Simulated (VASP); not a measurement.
# RbFeCl3 (Pm-3m) in VASP: further runs

Runs on RbFeCl3. Level: LDA. Tasks: single point.

Program: VASP 6.6.1. These are calculated values, not measurements. Logs are shortened: lines on timing, memory, paths and dates and some standing lists are left out, and cuts for length are marked.

**1. The structure**

Symmetry: Pm-3m, No. 221, cubic system. Conventional cell: a = 4.514 Å, b = 4.514 Å, c = 4.514 Å, α = 90.00°, β = 90.00°, γ = 90.00°. Rb (site symmetry m-3m) has 12 Cl at 3.19 Å as nearest neighbours. Fe (site symmetry m-3m) has 6 Cl at 2.26 Å as nearest neighbours. Cl (site symmetry 4/mmm) is surrounded by 2 Fe at 2.26 Å.

The cell was built by a generator and needn't be a form met in nature.

**2. Single point, LDA**

The input, INCAR:

```
PREC = Accurate
ENCUT = 520
EDIFF = 1E-6
ISMEAR = 0
SIGMA = 0.08
LREAL = F
LASPH = T
NELM = 80
ALGO = Normal
ISIF = 2
LWAVE = F
LCHARG = F
GGA = CA
NBANDS = 27
```

The input, KPOINTS:

```
regular mesh
0
Gamma
  6 6 6
```

The input, POSCAR:

```
RbFeCl3
1.0
    0.0000000000     -4.5137624193      0.0000000000
    0.0000000000      0.0000000000      4.5137624193
   -4.5137624193      0.0000000000      0.0000000000
Rb Fe Cl
1 1 3
Direct
    0.0000000000      0.0000000000      0.0000000000
    0.5000000000      0.5000000000      0.5000000000
    0.5000000000      0.5000000000      0.0000000000
    0.5000000000      0.0000000000      0.5000000000
    0.0000000000      0.5000000000      0.5000000000
```

Potentials or basis: VASP PAW LDA potentials, release 64 (Rb_sv, Fe, Cl).

On the command line:

```
> cat potpaw_LDA.64/Rb_sv/POTCAR potpaw_LDA.64/Fe/POTCAR potpaw_LDA.64/Cl/POTCAR > POTCAR
> mpirun -np 1 vasp_std > vasp.out
```

OUTCAR:

```text
PREC = Accurate
   ENCUT = 520
   EDIFF = 1E-6
   ISMEAR = 0
   LREAL = F
   LASPH = T
   NELM = 80
   ISIF = 2
   GGA = CA

 ion  position               nearest neighbor table
   1  0.000  0.000  0.000-   3 3.19   4 3.19   5 3.19   4 3.19   5 3.19   3 3.19   5 3.19   5 3.19
                             3 3.19   4 3.19   4 3.19   3 3.19   2 3.91   2 3.91   2 3.91   2 3.91
   2  0.500  0.500  0.500-   3 2.26   4 2.26   5 2.26   3 2.26   4 2.26   5 2.26   1 3.91   1 3.91
                             1 3.91   1 3.91   1 3.91   1 3.91   1 3.91   1 3.91
   3  0.500  0.500  0.000-   2 2.26   2 2.26   1 3.19   1 3.19   1 3.19   1 3.19
   4  0.500  0.000  0.500-   2 2.26   2 2.26   1 3.19   1 3.19   1 3.19   1 3.19
   5  0.000  0.500  0.500-   2 2.26   2 2.26   1 3.19   1 3.19   1 3.19   1 3.19

  LATTYP: Found a simple cubic cell.
 ALAT       =     4.5137624193

  Lattice vectors:

 A1 = (   0.0000000000,  -4.5137624193,   0.0000000000)
 A2 = (   0.0000000000,   0.0000000000,   4.5137624193)
 A3 = (  -4.5137624193,   0.0000000000,   0.0000000000)

Analysis of symmetry for initial positions (statically):
=====================================================================
 Subroutine PRICEL returns:
 Original cell was already a primitive cell.

 Routine SETGRP: Setting up the symmetry group for a
 simple cubic supercell.

 Subroutine GETGRP returns: Found 48 space group operations
 (whereof 48 operations were pure point group operations)
 out of a pool of 48 trial point group operations.

The static configuration has the point symmetry O_h .

Analysis of symmetry for dynamics (positions and initial velocities):
=====================================================================
 Subroutine PRICEL returns:
 Original cell was already a primitive cell.

 Routine SETGRP: Setting up the symmetry group for a
 simple cubic supercell.

 Subroutine GETGRP returns: Found 48 space group operations
 (whereof 48 operations were pure point group operations)
 out of a pool of 48 trial point group operations.

The dynamic configuration has the point symmetry O_h .

 Subroutine INISYM returns: Found 48 space group operations
 (whereof 48 operations are pure point group operations),
 and found     1 'primitive' translations

----------------------------------------------------------------------------------------

                                     Primitive cell

  volume of cell :      91.9636

  direct lattice vectors                    reciprocal lattice vectors
     0.000000000 -4.513762419  0.000000000     0.000000000 -0.221544669  0.000000000
     0.000000000  0.000000000  4.513762419     0.000000000  0.000000000  0.221544669
    -4.513762419  0.000000000  0.000000000    -0.221544669  0.000000000  0.000000000

  length of vectors
     4.513762419  4.513762419  4.513762419     0.221544669  0.221544669  0.221544669

  position of ions in fractional coordinates (direct lattice)
     0.000000000  0.000000000  0.000000000
     0.500000000  0.500000000  0.500000000
     0.500000000  0.500000000  0.000000000
     0.500000000  0.000000000  0.500000000
     0.000000000  0.500000000  0.500000000

  ion indices of the primitive-cell ions
   primitive index   ion index
                 1           1
                 2           2
                 3           3
                 4           4
                 5           5

----------------------------------------------------------------------------------------

 KPOINTS: regular mesh

Automatic generation of k-mesh.
 Grid dimensions read from file:
 generate k-points for:    6    6    6

 Generating k-lattice:

  Cartesian coordinates                     Fractional coordinates (reciprocal lattice)
     0.000000000 -0.036924111  0.000000000     0.166666667  0.000000000  0.000000000
     0.000000000  0.000000000  0.036924111     0.000000000  0.166666667  0.000000000
    -0.036924111  0.000000000  0.000000000     0.000000000  0.000000000  0.166666667

  Length of vectors
     0.036924111  0.036924111  0.036924111

  Shift w.r.t. Gamma in fractional coordinates (k-lattice)
     0.000000000  0.000000000  0.000000000

 Subroutine IBZKPT returns following result:
 ===========================================

 Found     20 irreducible k-points:

 Following reciprocal coordinates:
            Coordinates               Weight
  0.000000  0.000000  0.000000      1.000000
  0.166667  0.000000  0.000000      6.000000
  0.333333  0.000000  0.000000      6.000000
  0.500000  0.000000  0.000000      3.000000
  0.166667  0.166667  0.000000     12.000000
  0.333333  0.166667  0.000000     24.000000
[... 12 lines left out ...]
  0.500000  0.500000  0.333333      6.000000
  0.500000  0.500000  0.500000      1.000000
   k-points           NKPTS =     20   k-points in BZ     NKDIM =     20   number of bands    NBANDS=     27
   number of dos      NEDOS =    301   number of ions     NIONS =      5
   total plane-waves  NPLWV =  46656
   dimension x,y,z NGX =    36 NGY =   36 NGZ =   36
   dimension x,y,z NGXF=    72 NGYF=   72 NGZF=   72
   ions per type =               1   1   3
   NGX,Y,Z   is equivalent  to a cutoff of  13.26, 13.26, 13.26 a.u.
   NGXF,Y,Z  is equivalent  to a cutoff of  26.52, 26.52, 26.52 a.u.
 SYSTEM =  unknown system
   PREC   = accura    normal or accurate (medium, high low for compatibility)
   ISTART =      0    job   : 0-new  1-cont  2-samecut
   ICHARG =      2    charge: 1-file 2-atom 10-const
   ISPIN  =      1    spin polarized calculation?
   LNONCOLLINEAR =      F non collinear calculations
   LSORBIT =      F    spin-orbit coupling
   LASPH  =      T    aspherical Exc in radial PAW
   ENCUT  =  520.0 eV  38.22 Ry    6.18 a.u.   8.39  8.39  8.39*2*pi/ulx,y,z
   NELM   =     80;   NELMIN=  2; NELMDL= -5     # of ELM steps
   EDIFF  = 0.1E-05   stopping-criterion for ELM
   LREAL  =      F    real-space projection
   EDIFFG = 0.1E-04   stopping-criterion for IOM
   NSW    =      0    number of steps for IOM
   IBRION =     -1    ionic relax: 0-MD 1-quasi-New 2-CG
   NFREE  =      0    steps in history (QN), initial steepest desc. (CG)
   ISIF   =      2    stress and relaxation
   ISYM   =      2    0-nonsym 1-usesym 2-fastsym
   POTIM  = 0.5000    time-step for ionic-motion
   TEBEG  =    0.0;   TEEND  =   0.0 temperature during run
   PSTRESS=    0.0 pullay stress
   NELECT =      38.0000    total number of electrons
   NUPDOWN=      -1.0000    fix difference up-down
   EMIN   =  10.00;   EMAX   =-10.00  energy-range for DOS
   EFERMI =   0.00;   METHOD = LEGACY
   ISMEAR =     0;   SIGMA  =   0.08  broadening in eV -4-tet -1-fermi 0-gaus
   EFERMI_NEDOS =   21; number of points for ismear=-14 and -15
   IALGO  =     38    algorithm
   IMIX   =      4    mixing-type and parameters
     AMIX     =   0.40;   BMIX     =  1.00
     AMIX_MAG =   1.60;   BMIX_MAG =  1.00
  volume/ion in A,a.u.               =      18.39       124.12
  Fermi-wavevector in a.u.,A,eV,Ry     =   1.219356  2.304250 20.229551  1.486830
  Thomas-Fermi vector in A             =   2.354611
   LORBIT       =      0    0 simple, 1 ext, 2 COOP (PROOUT), +10 PAW based schemes
   GGA     = CA    functional components
   LHFCALC =     F    Hartree Fock is set to
   AEXX    =    0.0000 exact exchange contribution
   IVDW    =     0    specifies the selected vdW correction
   LEPSILON=     F    determine dielectric tensor
   LRPA    =     F    only Hartree local field effects (RPA)
 non-spin polarized calculation
 Gauss-broadening in eV      SIGMA  =   0.08
  energy-cutoff  :      520.00
  volume of cell :       91.96
 maximum number of plane-waves:      2517
 NGX is ok and might be reduce to    36
   NGX = 17   NGY = 17   NGZ = 17

 number of electron      37.9999994 magnetization

 Free energy of the ion-electron system (eV)
  ---------------------------------------------------
  ext. energy  EPLUGINS =         0.00000000
  ---------------------------------------------------
  free energy    TOTEN  =       -22.11726359 eV

  energy without entropy =      -22.08581805  energy(sigma->0) =      -22.10154082

 E-fermi :   4.2215     XC(G=0): -10.6394

 val. band max:        4.2158178076   @ k =   0.5000   0.3333   0.0000
 cond. band min:       4.2430627326   @ k =   0.5000   0.3333   0.1667
 fundamental gap:      0.0272449250
 Fermi energy:         4.2214565224

 k-point     1 :       0.0000    0.0000    0.0000
  band No.  band energies     occupation
      1     -21.5402      2.00000
      2     -12.6740      2.00000
      3     -11.1321      2.00000
      4     -11.1321      2.00000
      5      -5.9553      2.00000
      6      -5.9553      2.00000
[... 19 lines left out ...]
     26      10.3132      0.00000
     27      10.3132      0.00000

 k-point     2 :       0.1667    0.0000    0.0000
  band No.  band energies     occupation
      1     -21.5361      2.00000
      2     -12.6093      2.00000
      3     -11.2214      2.00000
      4     -11.1248      2.00000
      5      -5.9277      2.00000
      6      -5.9277      2.00000
[... 19 lines left out ...]
     26      10.4057      0.00000
     27      10.7212      0.00000

 k-point     3 :       0.3333    0.0000    0.0000
  band No.  band energies     occupation
      1     -21.5280      2.00000
      2     -12.4558      2.00000
      3     -11.4188      2.00000
      4     -11.1102      2.00000
      5      -5.8706      2.00000
      6      -5.8706      2.00000
[... 19 lines left out ...]
     26      11.0529      0.00000
     27      11.8525      0.00000

 k-point     4 :       0.5000    0.0000    0.0000
  band No.  band energies     occupation
      1     -21.5240      2.00000
      2     -12.3572      2.00000
      3     -11.5366      2.00000
      4     -11.1028      2.00000
      5      -5.8410      2.00000
      6      -5.8410      2.00000
[... 19 lines left out ...]
     26      11.8558      0.00000
     27      13.0384      0.00000

 k-point     5 :       0.1667    0.1667    0.0000
  band No.  band energies     occupation
      1     -21.5323      2.00000
      2     -12.5400      2.00000
      3     -11.2556      2.00000
      4     -11.1660      2.00000
      5      -5.9129      2.00000
      6      -5.9014      2.00000
[... 19 lines left out ...]
     26      10.7580      0.00000
     27      10.8611      0.00000

 k-point     6 :       0.3333    0.1667    0.0000
  band No.  band energies     occupation
      1     -21.5246      2.00000
      2     -12.3725      2.00000
      3     -11.4290      2.00000
      4     -11.1682      2.00000
      5      -5.8710      2.00000
      6      -5.8470      2.00000
[... 324 lines left out ...]
      1     -21.5092      2.00000
      2     -11.8973      2.00000
      3     -11.4196      2.00000
      4     -11.4196      2.00000
      5      -6.0683      2.00000
      6      -6.0683      2.00000
[... 19 lines left out ...]
     26      12.0166      0.00000
     27      12.2829      0.00000

 k-point    18 :       0.5000    0.3333    0.3333
  band No.  band energies     occupation
      1     -21.5063      2.00000
      2     -11.7402      2.00000
      3     -11.5289      2.00000
      4     -11.3980      2.00000
      5      -6.1370      2.00000
      6      -6.0595      2.00000
[... 19 lines left out ...]
     26      12.0172      0.00000
     27      12.1998      0.00000

 k-point    19 :       0.5000    0.5000    0.3333
  band No.  band energies     occupation
      1     -21.5036      2.00000
      2     -11.5514      2.00000
      3     -11.5136      2.00000
      4     -11.5136      2.00000
      5      -6.1381      2.00000
      6      -6.1381      2.00000
[... 19 lines left out ...]
     26      12.6034      0.00000
     27      12.7293      0.00000

 k-point    20 :       0.5000    0.5000    0.5000
  band No.  band energies     occupation
      1     -21.5011      2.00000
      2     -11.4882      2.00000
      3     -11.4882      2.00000
      4     -11.4882      2.00000
      5      -6.2316      2.00000
      6      -6.2316      2.00000
[... 19 lines left out ...]
     26      12.7208      0.00000
     27      12.7213      0.00000

------------------------ aborting loop because EDIFF is reached ----------------------------------------

  FORCE on cell =-STRESS in cart. coord.  units (eV):
  Direction    XX          YY          ZZ          XY          YZ          ZX
  --------------------------------------------------------------------------------------
  -------------------------------------------------------------------------------------
  Total        2.7973542      2.7973542      2.7973542     -0.0000000     -0.0000000     -0.0000000
  in kB       48.7351110     48.7351110     48.7351110     -0.0000000     -0.0000000     -0.0000000
  external PRESSURE =      48.7351110 kB  Pullay stress =       0.0000000 kB

 VOLUME and BASIS-vectors are now :
 -----------------------------------------------------------------------------
  energy-cutoff  :      520.00
  volume of cell :       91.96
      direct lattice vectors                 reciprocal lattice vectors
     0.000000000 -4.513762419  0.000000000     0.000000000 -0.221544669  0.000000000
     0.000000000  0.000000000  4.513762419     0.000000000  0.000000000  0.221544669
    -4.513762419  0.000000000  0.000000000    -0.221544669  0.000000000  0.000000000

 POSITION                                       TOTAL-FORCE (eV/Angst)
 -----------------------------------------------------------------------------------
      0.00000      0.00000      0.00000         0.000000      0.000000      0.000000
     -2.25688     -2.25688      2.25688         0.000000      0.000000      0.000000
      0.00000     -2.25688      2.25688         0.000000      0.000000      0.000000
     -2.25688     -2.25688      0.00000         0.000000      0.000000      0.000000
     -2.25688      0.00000      2.25688         0.000000      0.000000      0.000000
 -----------------------------------------------------------------------------------
    total drift:                               -0.000000     -0.000000      0.000000

  FREE ENERGIE OF THE ION-ELECTRON SYSTEM (eV)
  ---------------------------------------------------
  free  energy   TOTEN  =       -22.1172635888 eV

  energy  without entropy=      -22.0858180495  energy(sigma->0) =      -22.10154082
```

It took 18 s on 1 thread of Intel Xeon 6975P-C (Granite Rapids), shared host; peak memory 0.2 GiB.

Results:

```
Free energy            : -22.1173 eV
Pressure               : 4.9 GPa
Band gap on the k mesh : none (metal or under the smearing width)
```

Caveat: the run has no spin polarisation; semilocal functionals often make such compounds metallic where correlation or magnetic order opens a gap, which also shifts bond lengths. Spin polarisation is off, so any magnetic state and its effect on volume and gap are missing.

**3. Single point, LDA**

This run uses another cell than the first one, of 19.57 Å³/atom, 1.064 times its volume.

The input, INCAR:

```
SYSTEM = RbFeCl3
PREC = Accurate ; ENCUT = 520
EDIFF = 1E-7 ; ISMEAR = 0
SIGMA = 0.08 ; LREAL = .FALSE.
LASPH = .TRUE. ; NELM = 80
ALGO = Normal ; ISIF = 2
LWAVE = .FALSE. ; LCHARG = .TRUE.
LELF = .TRUE. ; LVHAR = .TRUE.
NBANDS = 27
```

The input, KPOINTS:

```
Automatic mesh
0
G
  6 6 6
  0 0 0
```

Edit POSCAR of step 2 so:

```diff
@@ -2,5 +2,5 @@
 1.0
-    0.0000000000     -4.5137624193      0.0000000000
-    0.0000000000      0.0000000000      4.5137624193
-   -4.5137624193      0.0000000000      0.0000000000
+    0.0000000000     -4.6078260800      0.0000000000
+    0.0000000000      0.0000000000      4.6078260800
+   -4.6078260800      0.0000000000      0.0000000000
 Rb Fe Cl
```

Potentials or basis: VASP PAW LDA potentials, release 64 (Rb_sv, Fe, Cl).

On the command line:

```
> cat potpaw_LDA.64/Rb_sv/POTCAR potpaw_LDA.64/Fe/POTCAR potpaw_LDA.64/Cl/POTCAR > POTCAR
> mpirun -np 1 vasp_std > vasp.out
```

Run time: 20 s. Hardware: 1 thread of Intel Xeon 6975P-C (Granite Rapids), shared host; peak memory 0.2 GiB.

It converged, with:

```yaml
Free_energy: -22.2076 eV
Pressure: 0.2 GPa
Band_gap_on_the_k_mesh: none (metal or under the smearing width)
```

Levels at points of the mesh, in eV from the Fermi level:
```csv
k point,band 16,band 17,band 18,band 19,band 20,band 21,band 22,band 23
"(0.00, 0.00, 0.00)",-2.31,-1.08,-1.08,-1.08,-0.59,-0.59,3.48,4.37
"(0.50, 0.00, 0.00)",-2.74,-1.05,-0.58,-0.05,-0.05,0.44,6.13,6.53
"(0.50, 0.50, 0.00)",-1.94,-0.21,-0.07,-0.07,0.07,2.41,7.22,7.29
"(0.50, 0.50, 0.50)",-1.89,0.16,0.16,0.16,2.42,2.42,5.24,5.36
```

Caveat: the run has no spin polarisation; semilocal functionals often make such compounds metallic where correlation or magnetic order opens a gap, which also shifts bond lengths. Spin polarisation is off, so any magnetic state and its effect on volume and gap are missing.
